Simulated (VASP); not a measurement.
# Mo8WSe18 (a cell with a defect) in VASP: single point with PBE

Aim: the single point of Mo8WSe18 (a cell with a defect) with PBE.

Program: VASP 6.6.1. These are calculated values, not measurements. Logs are shortened: lines on timing, memory, paths and dates and some standing lists are left out, and cuts for length are marked.

## 1. The cell of the first run

The cell holds a defect, 27 atoms: a = 9.960 Å, b = 9.960 Å, c = 29.900 Å, α = 90.00°, β = 90.00°, γ = 120.00°.

## 2. Single point, PBE

Input file INCAR:

```
ALGO = Normal
DIPOL = 0.5 0.5 0.500
EDIFF = 1E-6
ENCUT = 520
GGA = PE
IDIPOL = 3
ISIF = 2
ISMEAR = 0
LASPH = T
LCHARG = T
LDIPOL = T
LELF = T
LREAL = Auto
LUSENCCL = F
LVACPOTAV = T
LVHAR = T
LWAVE = F
NBANDS = 136
NELM = 60
PREC = Accurate
SIGMA = 0.01
```

Input file KPOINTS:

```
k-points
0
Gamma
  2 2 1
```

Input file POSCAR:

```
Mo8WSe18
1.0
    9.9600000000      0.0000000000      0.0000000000
   -4.9800000000      8.6256130217      0.0000000000
    0.0000000000      0.0000000000     29.9000000000
W Mo Se
1 8 18
Direct
    0.1111111111      0.2222222222      0.5000000000
    0.1107400336      0.5555643974      0.5000000000
    0.1107400336      0.8885089696      0.5000000000
    0.4448243638      0.2225932997      0.5000000000
    0.4448243638      0.5555643974      0.5000000000
    0.4444444444      0.8888888889      0.5000000000
    0.7777689360      0.2225932997      0.5000000000
    0.7777777778      0.5555555556      0.5000000000
    0.7777689360      0.8885089696      0.5000000000
    0.2222551623      0.1110781710      0.5558717398
    0.2222551623      0.4445103246      0.5558717398
    0.2220770879      0.7777052106      0.5558103600
    0.5556281227      0.1112562454      0.5558103600
    0.5557984071      0.4445658702      0.5558664390
    0.5556281227      0.7777052106      0.5558103600
    0.8888230087      0.1110781710      0.5558717398
    0.8887674631      0.4445658702      0.5558664390
    0.8887674631      0.7775349262      0.5558664390
    0.2222551623      0.1110781710      0.4441282602
    0.2222551623      0.4445103246      0.4441282602
    0.2220770879      0.7777052106      0.4441896400
    0.5556281227      0.1112562454      0.4441896400
    0.5557984071      0.4445658702      0.4441335610
    0.5556281227      0.7777052106      0.4441896400
    0.8888230087      0.1110781710      0.4441282602
    0.8887674631      0.4445658702      0.4441335610
    0.8887674631      0.7775349262      0.4441335610
```

Potentials or basis: VASP PAW PBE potentials, release 64 (W_sv, Mo_sv, Se).

Launch:

```console
cat potpaw_PBE.64/W_sv/POTCAR potpaw_PBE.64/Mo_sv/POTCAR potpaw_PBE.64/Se/POTCAR > POTCAR
mpirun -np 1 vasp_std > vasp.out
```

OUTCAR:

```text
EDIFF = 1E-6
   ENCUT = 520
   GGA = PE
   ISIF = 2
   ISMEAR = 0
   LASPH = T
   LREAL = Auto
   NELM = 60
   PREC = Accurate

 ion  position               nearest neighbor table
   1  0.111  0.222  0.500-  10 2.54  16 2.54  19 2.54  25 2.54  20 2.54  11 2.54   7 3.32   9 3.32
                             3 3.32   4 3.32   2 3.32   5 3.32
   2  0.111  0.556  0.500-  12 2.54  21 2.54  17 2.54  26 2.54  11 2.54  20 2.54   3 3.32   8 3.32
                             7 3.32   6 3.32   1 3.32   5 3.33
   3  0.111  0.889  0.500-  12 2.54  21 2.54  18 2.54  27 2.54  10 2.54  19 2.54   2 3.32   8 3.32
                             9 3.32   6 3.32   1 3.32   4 3.33
   4  0.445  0.223  0.500-  13 2.54  22 2.54  14 2.54  23 2.54  10 2.54  19 2.54   7 3.32   8 3.32
                             5 3.32   6 3.32   1 3.32   3 3.33
   5  0.445  0.556  0.500-  15 2.54  24 2.54  23 2.54  14 2.54  11 2.54  20 2.54   9 3.32   8 3.32
                             4 3.32   6 3.32   1 3.32   2 3.33
   6  0.444  0.889  0.500-  12 2.54  21 2.54  13 2.54  22 2.54  15 2.54  24 2.54   4 3.32   3 3.32
                             2 3.32   7 3.32   5 3.32   9 3.32
   7  0.778  0.223  0.500-  13 2.54  22 2.54  17 2.54  26 2.54  25 2.54  16 2.54   4 3.32   8 3.32
                             2 3.32   6 3.32   1 3.32   9 3.33
   8  0.778  0.556  0.500-  18 2.54  27 2.54  23 2.54  14 2.54  26 2.54  17 2.54   5 3.32   2 3.32
                             9 3.32   3 3.32   4 3.32   7 3.32
   9  0.778  0.889  0.500-  15 2.54  24 2.54  18 2.54  27 2.54  25 2.54  16 2.54   5 3.32   8 3.32
[... 5 lines left out ...]
  14  0.556  0.445  0.556-   5 2.54   4 2.54   8 2.54
  15  0.556  0.778  0.556-   5 2.54   9 2.54   6 2.54
[... 10 lines left out ...]
  26  0.889  0.445  0.444-   2 2.54   7 2.54   8 2.54
  27  0.889  0.778  0.444-   3 2.54   9 2.54   8 2.54

  LATTYP: Found a hexagonal cell.
 ALAT       =     9.9600000000
 C/A-ratio  =     3.0020080321

  Lattice vectors:

 A1 = (   9.9600000000,   0.0000000000,   0.0000000000)
 A2 = (  -4.9800000000,   8.6256130217,   0.0000000000)
 A3 = (   0.0000000000,   0.0000000000,  29.9000000000)

Analysis of symmetry for initial positions (statically):
=====================================================================
 Subroutine PRICEL returns:
 Original cell was already a primitive cell.

 Routine SETGRP: Setting up the symmetry group for a
 hexagonal supercell.

 Subroutine GETGRP returns: Found 12 space group operations
 (whereof  4 operations were pure point group operations)
 out of a pool of 24 trial point group operations.

The static configuration has the point symmetry C_2v.
 The point group associated with its full space group is D_3h.

Analysis of symmetry for dynamics (positions and initial velocities):
=====================================================================
 Subroutine PRICEL returns:
 Original cell was already a primitive cell.

 Routine SETGRP: Setting up the symmetry group for a
 hexagonal supercell.
[... 158 lines left out ...]
   GGA     = PE    functional components
   LHFCALC =     F    Hartree Fock is set to
   AEXX    =    0.0000 exact exchange contribution
   IVDW    =     0    specifies the selected vdW correction
   LEPSILON=     F    determine dielectric tensor
   LRPA    =     F    only Hartree local field effects (RPA)
 non-spin polarized calculation
 Gauss-broadening in eV      SIGMA  =   0.01
  energy-cutoff  :      520.00
  volume of cell :     2568.74
 maximum number of plane-waves:     69189
 NGX is ok and might be reduce to    80
   NGX = 37   NGY = 37   NGZ =111

 number of electron     233.9999999 magnetization

 dipolmoment           0.000000      0.000000      0.000000 electrons x Angstroem

 Free energy of the ion-electron system (eV)
  ---------------------------------------------------
  ext. energy  EPLUGINS =         0.00000000
  ---------------------------------------------------
  free energy    TOTEN  =      -181.55541024 eV

  energy without entropy =     -181.55541024  energy(sigma->0) =     -181.55541024

 E-fermi :  -2.7997     XC(G=0):  -2.6560

 val. band max:       -2.8890829120   @ k =   0.0000   0.0000   0.0000
 cond. band min:      -1.4575527835   @ k =   0.0000   0.0000   0.0000
 fundamental gap:      1.4315301285
 Fermi energy:        -2.7997351721

 k-point     1 :       0.0000    0.0000    0.0000
  band No.  band energies     occupation
      1     -76.8906      2.00000
      2     -63.7406      2.00000
      3     -63.7298      2.00000
      4     -63.7215      2.00000
      5     -63.7215      2.00000
      6     -63.7213      2.00000
[... 121 lines left out ...]
    128      -0.9168      0.00000
    129      -0.7810      0.00000

 k-point     2 :       0.5000    0.0000    0.0000
  band No.  band energies     occupation
      1     -76.8906      2.00000
      2     -63.7391      2.00000
      3     -63.7316      2.00000
      4     -63.7245      2.00000
      5     -63.7241      2.00000
      6     -63.7199      2.00000
[... 121 lines left out ...]
    128      -0.6692      0.00000
    129      -0.6206      0.00000
 [bands above 129 left out]

------------------------ aborting loop because EDIFF is reached ----------------------------------------

 vacuum level on the upper side and lower side of the slab       (xc-potential included)        -0.116        -0.116

  FORCE on cell =-STRESS in cart. coord.  units (eV):
  Direction    XX          YY          ZZ          XY          YZ          ZX
  --------------------------------------------------------------------------------------
  -------------------------------------------------------------------------------------
  Total        0.7372122      0.7372122      0.9912922      0.0000000      0.0000000      0.0000000
  in kB        0.4598144      0.4598144      0.6182893      0.0000000      0.0000000      0.0000000
  external PRESSURE =       0.5126394 kB  Pullay stress =       0.0000000 kB

 VOLUME and BASIS-vectors are now :
 -----------------------------------------------------------------------------
  energy-cutoff  :      520.00
  volume of cell :     2568.74
      direct lattice vectors                 reciprocal lattice vectors
     9.960000000  0.000000000  0.000000000     0.100401606  0.057966894 -0.000000000
    -4.980000000  8.625613022  0.000000000     0.000000000  0.115933789  0.000000000
     0.000000000  0.000000000 29.900000000     0.000000000 -0.000000000  0.033444816

 POSITION                                       TOTAL-FORCE (eV/Angst)
 -----------------------------------------------------------------------------------
      0.00000      1.91680     14.95000         0.000000      0.000000     -0.000000
     -1.66374      4.79208     14.95000        -0.001023      0.004630     -0.000000
     -3.32180      7.66393     14.95000         0.003498     -0.003201     -0.000000
      3.32194      1.92000     14.95000         0.004521     -0.001429     -0.000000
      1.66374      4.79208     14.95000         0.001023      0.004630     -0.000000
     -0.00000      7.66721     14.95000         0.000000      0.000000     -0.000000
[... 19 lines left out ...]
      6.63819      3.83465     13.27959         0.002674     -0.001544     -0.033538
      4.98000      6.70672     13.27959        -0.000000      0.003088     -0.033538
 -----------------------------------------------------------------------------------
    total drift:                                0.000000     -0.000003     -0.000000

  FREE ENERGIE OF THE ION-ELECTRON SYSTEM (eV)
  ---------------------------------------------------
  free  energy   TOTEN  =      -181.5554102448 eV

  energy  without entropy=     -181.5554102448  energy(sigma->0) =     -181.55541024

 vacuum level on the upper side and lower side of the slab         2.409         2.409
```

Run time: 3.1 min. Hardware: 1 × NVIDIA H100 80GB with 1 thread of Intel Xeon Platinum 8481C at 2.70GHz (Sapphire Rapids), shared host; peak memory 2.7 GiB.

Results:

* Free energy: -181.5554 eV
* Largest force: 0.037 eV/Å
* Band gap on the k mesh: 1.43 eV
* Ionisation potential of the upper face: 5.30 eV

Forces on the atoms (eV/Å):
```
W    0.000  0.000  0.000
Mo  -0.001  0.005  0.000
Mo   0.003 -0.003  0.000
Mo   0.005 -0.001  0.000
Mo   0.001  0.005  0.000
Mo   0.000  0.000  0.000
Mo  -0.005 -0.001  0.000
Mo   0.000  0.000  0.000
Mo  -0.003 -0.003  0.000
Se   0.001  0.000  0.037
Se   0.000  0.001  0.037
Se  -0.001 -0.001  0.036
Se   0.000  0.001  0.036
Se  -0.003 -0.002  0.034
Se   0.001 -0.001  0.036
Se  -0.001  0.000  0.037
Se   0.003 -0.002  0.034
Se   0.000  0.003  0.034
Se   0.001  0.000 -0.037
Se   0.000  0.001 -0.037
Se  -0.001 -0.001 -0.036
Se   0.000  0.001 -0.036
Se  -0.003 -0.002 -0.034
Se   0.001 -0.001 -0.036
Se  -0.001  0.000 -0.037
Se   0.003 -0.002 -0.034
Se   0.000  0.003 -0.034
```

Caveat: spin-orbit coupling is left out, which moves the levels of the heavy elements.
